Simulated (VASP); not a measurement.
Method: r2SCAN meta-GGA, VASP's PBE PAW potentials (set 64) (plane waves; VASP 6.6.1).

The input files of a VASP run:

File KPOINTS:
```
Automatic mesh
0
Gamma
4 4 4
0 0 0
```

File POSCAR:
```
MnSnI3
1
    6.1046232169     0.0000000000    -0.0000000000
    0.0000000000     6.1046232169     0.0000000000
    0.0000000000     0.0000000000     6.1046232169
Sn I Mn
1 3 1
Direct
  0.5000000000   0.5000000000   0.5000000000
  0.0000000000   0.5000000000   0.5000000000
  0.5000000000   0.0000000000   0.5000000000
  0.5000000000   0.5000000000   0.0000000000
  0.0000000000   0.0000000000   0.0000000000
```

INCAR:
```
ALGO=Normal
EDIFF=1E-6
EDIFFG=-0.02
ENCUT=400
IBRION=2
ISIF=3
ISMEAR=0
ISPIN=2
LASPH=.TRUE.
LCHARG=.FALSE.
LMAXMIX=4
LMIXTAU=.TRUE.
LORBIT=10
LREAL=.FALSE.
LWAVE=.FALSE.
MAGMOM=0.0 0.0 0.0 0.0 5.0
METAGGA=R2SCAN
NELM=100
NSW=60
PREC=Accurate
SIGMA=0.05
SYSTEM=MnSnI3
```

POTCAR, in this order: Sn_d I Mn_pv (PBE.64 set). Program: vasp_std.

What VASP printed:

**OUTCAR**
```
 ion  position               nearest neighbor table
   1  0.500  0.500  0.500-   2 3.05   3 3.05   4 3.05   4 3.05   3 3.05   2 3.05
   2  0.000  0.500  0.500-   1 3.05   1 3.05
   3  0.500  0.000  0.500-   1 3.05   1 3.05
   4  0.500  0.500  0.000-   1 3.05   1 3.05
   5  0.000  0.000  0.000-
  LATTYP: Found a simple cubic cell.
 ALAT       =     6.1046232169
 Subroutine PRICEL returns:
 Original cell was already a primitive cell.
 Subroutine GETGRP returns: Found 48 space group operations
The static configuration has the point symmetry O_h .
The dynamic configuration has the point symmetry O_h .
The overall configuration has the point symmetry O_h .
 Subroutine INISYM returns: Found 48 space group operations
 Subroutine IBZKPT returns following result:
 Found     10 irreducible k-points:

 Following reciprocal coordinates:
            Coordinates               Weight
  0.000000  0.000000  0.000000      1.000000
  0.250000  0.000000  0.000000      6.000000
  0.500000  0.000000  0.000000      3.000000
  0.250000  0.250000  0.000000     12.000000
  0.500000  0.250000  0.000000     12.000000
  0.500000  0.500000  0.000000      3.000000
  0.250000  0.250000  0.250000      8.000000
  0.500000  0.250000  0.250000     12.000000
  0.500000  0.500000  0.250000      6.000000
  0.500000  0.500000  0.500000      1.000000
   k-points           NKPTS =     10   k-points in BZ     NKDIM =     10   number of bands    NBANDS=     31
   number of dos      NEDOS =    301   number of ions     NIONS =      5
   total plane-waves  NPLWV =  64000
   dimension x,y,z NGX =    40 NGY =   40 NGZ =   40
   dimension x,y,z NGXF=    80 NGYF=   80 NGZF=   80
   ions per type =               1   3   1
   PREC   = accura    normal or accurate (medium, high low for compatibility)
   ISTART =      0    job   : 0-new  1-cont  2-samecut
   ICHARG =      2    charge: 1-file 2-atom 10-const
   ISPIN  =      2    spin polarized calculation?
   LNONCOLLINEAR =      F non collinear calculations
   LSORBIT =      F    spin-orbit coupling
   INIWAV =      1    electr: 0-lowe 1-rand  2-diag
   ENCUT  =  400.0 eV  29.40 Ry    5.42 a.u.   9.96  9.96  9.96*2*pi/ulx,y,z
   NELM   =    100;   NELMIN=  2; NELMDL= -5     # of ELM steps
   EDIFF  = 0.1E-05   stopping-criterion for ELM
   LREAL  =      F    real-space projection
   NLSPLINE    = F    spline interpolate recip. space projectors
   LMAXMIX     =    4 max onsite mixed and CHGCAR
   VOSKOWN=      0    Vosko Wilk Nusair interpolation
   EDIFFG = -.2E-01   stopping-criterion for IOM
   NSW    =     60    number of steps for IOM
   NBLOCK =      1;   KBLOCK =     60    inner block; outer block
   IBRION =      2    ionic relax: 0-MD 1-quasi-New 2-CG
   NFREE  =      1    steps in history (QN), initial steepest desc. (CG)
   ISIF   =      3    stress and relaxation
   ISYM   =      2    0-nonsym 1-usesym 2-fastsym
   TEIN   =    0.0    initial temperature
   TEBEG  =    0.0;   TEEND  =   0.0 temperature during run
   SMASS  =  -3.00    Nose mass-parameter (am)
   PSTRESS=    0.0 pullay stress
   NELECT =      48.0000    total number of electrons
   EFERMI =   0.00;   METHOD = LEGACY
   ISMEAR =     0;   SIGMA  =   0.05  broadening in eV -4-tet -1-fermi 0-gaus
   IALGO  =     38    algorithm
   LDIAG  =      T    sub-space diagonalisation (order eigenvalues)
   IMIX   =      4    mixing-type and parameters
     AMIX     =   0.40;   BMIX     =  1.00
     AMIX_MAG =   1.60;   BMIX_MAG =  1.00
     AMIN     =   0.10
   METAGGA = R2SCAN    functional components
   VOSKOWN =     0    Vosko Wilk Nusair interpolation
   LHFCALC =     F    Hartree Fock is set to
   LHFONE  =     F    Hartree Fock one center treatment
   AEXX    =    0.0000 exact exchange contribution
...
```

File OSZICAR:
```
       N       E                     dE             d eps       ncg     rms          rms(c)
DAV:   1     0.269578714077E+03    0.26958E+03   -0.19518E+04  1528   0.121E+03
DAV:   2    -0.761435609474E+02   -0.34572E+03   -0.32951E+03  1408   0.320E+02
DAV:   3    -0.120438826874E+03   -0.44295E+02   -0.42273E+02  1507   0.115E+02
DAV:   4    -0.122389397585E+03   -0.19506E+01   -0.19441E+01  1523   0.254E+01
DAV:   5    -0.122451097503E+03   -0.61700E-01   -0.61676E-01  1783   0.486E+00    0.796E+00
DAV:   6    -0.117227211458E+03    0.52239E+01   -0.84073E+00  1414   0.220E+01    0.807E+00
DAV:   7    -0.113467001619E+03    0.37602E+01   -0.14111E+00  1268   0.779E+00    0.583E+00
DAV:   8    -0.113529162523E+03   -0.62161E-01   -0.88305E-01  1331   0.569E+00    0.249E+00
DAV:   9    -0.112569193290E+03    0.95997E+00   -0.98384E-01  1282   0.660E+00    0.234E+00
DAV:  10    -0.113155029782E+03   -0.58584E+00   -0.36125E-01  1261   0.354E+00    0.405E-01
DAV:  11    -0.113154396104E+03    0.63368E-03   -0.91043E-02  1338   0.173E+00    0.283E-01
DAV:  12    -0.113175859106E+03   -0.21463E-01   -0.15565E-02  1282   0.778E-01    0.266E-01
DAV:  13    -0.113183173571E+03   -0.73145E-02   -0.85067E-03  1296   0.481E-01    0.109E-01
DAV:  14    -0.113186070769E+03   -0.28972E-02   -0.79221E-04  1366   0.168E-01    0.666E-02
DAV:  15    -0.113187404875E+03   -0.13341E-02   -0.25021E-03  1261   0.320E-01    0.412E-02
DAV:  16    -0.113188177456E+03   -0.77258E-03   -0.21613E-04  1326   0.812E-02    0.239E-02
DAV:  17    -0.113188292014E+03   -0.11456E-03   -0.14309E-04  1282   0.736E-02    0.120E-02
DAV:  18    -0.113188280643E+03    0.11371E-04   -0.94712E-06  1301   0.171E-02    0.822E-03
DAV:  19    -0.113188296295E+03   -0.15652E-04   -0.38841E-06  1130   0.134E-02    0.323E-03
DAV:  20    -0.113188333136E+03   -0.36841E-04   -0.17376E-06  1087   0.799E-03    0.195E-03
DAV:  21    -0.113188335586E+03   -0.24498E-05   -0.23262E-07   831   0.341E-03    0.942E-04
DAV:  22    -0.113188337396E+03   -0.18096E-05   -0.84064E-08   767   0.203E-03    0.594E-04
DAV:  23    -0.113188338966E+03   -0.15705E-05   -0.55558E-08   796   0.160E-03    0.265E-04
DAV:  24    -0.113188338992E+03   -0.26405E-07   -0.17447E-08   697   0.841E-04
   1 F= -.11318834E+03 E0= -.11318717E+03  d E =-.113188E+03  mag=     5.9687
       N       E                     dE             d eps       ncg     rms          rms(c)
DAV:   1    -0.113226978542E+03   -0.38640E-01   -0.81787E-01  1383   0.838E+00    0.167E+00
DAV:   2    -0.113193429439E+03    0.33549E-01   -0.86628E-02  1335   0.241E+00    0.116E+00
DAV:   3    -0.113191211134E+03    0.22183E-02   -0.73856E-03  1271   0.675E-01    0.344E-01
DAV:   4    -0.113189828636E+03    0.13825E-02   -0.28571E-03  1546   0.405E-01    0.219E-01
DAV:   5    -0.113190035276E+03   -0.20664E-03   -0.11841E-03  1357   0.230E-01    0.879E-02
DAV:   6    -0.113190024599E+03    0.10677E-04   -0.14593E-04  1431   0.814E-02    0.509E-02
DAV:   7    -0.113190158304E+03   -0.13370E-03   -0.36195E-05  1319   0.372E-02    0.152E-02
DAV:   8    -0.113190120315E+03    0.37988E-04   -0.68661E-06  1142   0.154E-02    0.595E-03
DAV:   9    -0.113190119584E+03    0.73168E-06   -0.83523E-07   883   0.623E-03
   2 F= -.11319012E+03 E0= -.11318888E+03  d E =-.178059E-02  mag=     5.9687
```

OUTCAR:
```
------------------------ aborting loop because EDIFF is reached ----------------------------------------
  FORCE on cell =-STRESS in cart. coord.  units (eV):
  Direction    XX          YY          ZZ          XY          YZ          ZX
  --------------------------------------------------------------------------------------
  Total        0.0877713      0.0877713      0.0877713      0.0000000     -0.0000000      0.0000000
  in kB        0.6124155      0.6124155      0.6124155      0.0000000     -0.0000000      0.0000000
  external PRESSURE =       0.6124155 kB  Pullay stress =       0.0000000 kB
  volume of cell :      229.62
      direct lattice vectors                 reciprocal lattice vectors
     6.123582678  0.000000000  0.000000000     0.163303094 -0.000000000 -0.000000000
     0.000000000  6.123582678  0.000000000    -0.000000000  0.163303094  0.000000000
     0.000000000 -0.000000000  6.123582678    -0.000000000 -0.000000000  0.163303094
 POSITION                                       TOTAL-FORCE (eV/Angst)
 -----------------------------------------------------------------------------------
      3.06179      3.06179      3.06179         0.000000      0.000000      0.000000
      0.00000      3.06179      3.06179        -0.000000     -0.000000      0.000000
      3.06179      0.00000      3.06179        -0.000000     -0.000000      0.000000
      3.06179      3.06179      0.00000        -0.000000      0.000000      0.000000
      0.00000      0.00000      0.00000        -0.000000      0.000000      0.000000
 -----------------------------------------------------------------------------------
    total drift:                               -0.000000      0.000000     -0.000000
  FREE ENERGIE OF THE ION-ELECTRON SYSTEM (eV)
  ---------------------------------------------------
  free  energy   TOTEN  =      -113.1901195838 eV

  energy  without entropy=     -113.1876420246  energy(sigma->0) =     -113.18888080

 total charge

# of ion       s       p       d       tot
------------------------------------------
    1        1.389   0.656   9.999  12.044
    2        1.510   2.821   0.013   4.345
    3        1.510   2.821   0.013   4.345
    4        1.510   2.821   0.013   4.345
    5        0.373   5.989   4.718  11.080
--------------------------------------------------
tot          6.293  15.108  14.757  36.159

 magnetization (x)

# of ion       s       p       d       tot
------------------------------------------
    1        0.001   0.003   0.000   0.004
    2        0.002   0.024   0.000   0.026
    3        0.002   0.024   0.000   0.026
    4        0.002   0.024   0.000   0.026
    5        0.355   0.003   4.634   4.991
--------------------------------------------------
tot          0.363   0.077   4.635   5.074

 reached required accuracy - stopping structural energy minimisation
```
(Selected blocks of OUTCAR.)

### CONTCAR
```
MnSnI3
   1.00000000000000
     6.1235826775279456    0.0000000000000000    0.0000000000000000
     0.0000000000000000    6.1235826775279456    0.0000000000000000
     0.0000000000000000   -0.0000000000000000    6.1235826775279456
  Sn              I               Mn
     1     3     1
Direct
     0.5000000000000000    0.5000000000000000    0.5000000000000000
     0.0000000000000000    0.5000000000000000    0.5000000000000000
     0.5000000000000000    0.0000000000000000    0.5000000000000000
     0.5000000000000000    0.5000000000000000    0.0000000000000000
     0.0000000000000000    0.0000000000000000    0.0000000000000000
```

**OUTCAR**
```
 val. band max:        2.4138578796   @ k =   0.5000   0.5000   0.2500

 cond. band min:       3.0156302539   @ k =   0.0000   0.0000   0.0000


 Fermi energy:         2.9984170716

 spin component 1

 k-point     1 :       0.0000    0.0000    0.0000
  band No.  band energies     occupation
      1     -53.0905      1.00000
      2     -53.0905      1.00000
      3     -53.0905      1.00000
      4     -19.9693      1.00000
      5     -19.9693      1.00000
      6     -19.9356      1.00000
      7     -19.9356      1.00000
      8     -19.9356      1.00000
      9     -11.1105      1.00000
     10     -10.2411      1.00000
     11     -10.2411      1.00000
     12      -3.3681      1.00000
     13      -3.3681      1.00000
     14      -3.3560      1.00000
     15      -3.3552      1.00000
     16      -3.3552      1.00000
     17      -3.3552      1.00000
     18      -2.2945      1.00000
     19      -2.2945      1.00000
     20      -2.2945      1.00000
     21      -0.0386      1.00000
     22       0.3244      1.00000
     23       0.3244      1.00000
     24       0.3244      1.00000
     25       0.3440      1.00000
     26       0.3440      1.00000
     27       0.3440      1.00000
     28       5.7847      0.00000
     29       5.7847      0.00000
     30       5.7847      0.00000
     31       7.1857      0.00000

 k-point     2 :       0.2500    0.0000    0.0000
  band No.  band energies     occupation
      1     -53.0906      1.00000
      2     -53.0905      1.00000
      3     -53.0905      1.00000
      4     -19.9693      1.00000
      5     -19.9681      1.00000
      6     -19.9357      1.00000
      7     -19.9357      1.00000
      8     -19.9356      1.00000
      9     -11.0157      1.00000
     10     -10.3546      1.00000
     11     -10.2392      1.00000
     12      -4.0940      1.00000
     13      -3.3721      1.00000
     14      -3.3659      1.00000
     15      -3.3618      1.00000
...
```

The band edges printed above don't mark a gap: bands at the Fermi level are partly filled, and the run is metallic on this mesh. The cell holds one Mn, so its order is ferromagnetic, and other spin orders were not tried in this run. Unless said otherwise, spin-orbit coupling is left out, though it shifts the bands of the heavy elements here.

The structure comes from an entry (Pm-3m) of the Crystallography Open Database that lists Mn on the large A site of a tin iodide perovskite. Mn there probably stands in for an organic cation, so treat this cell as hypothetical, not as a known compound: Mn²⁺ and Sn²⁺ with three I⁻ leave one electron too many. This run relaxes it. Symmetry was kept, so distortions that lower it aren't found. The start is the result of an earlier pass.
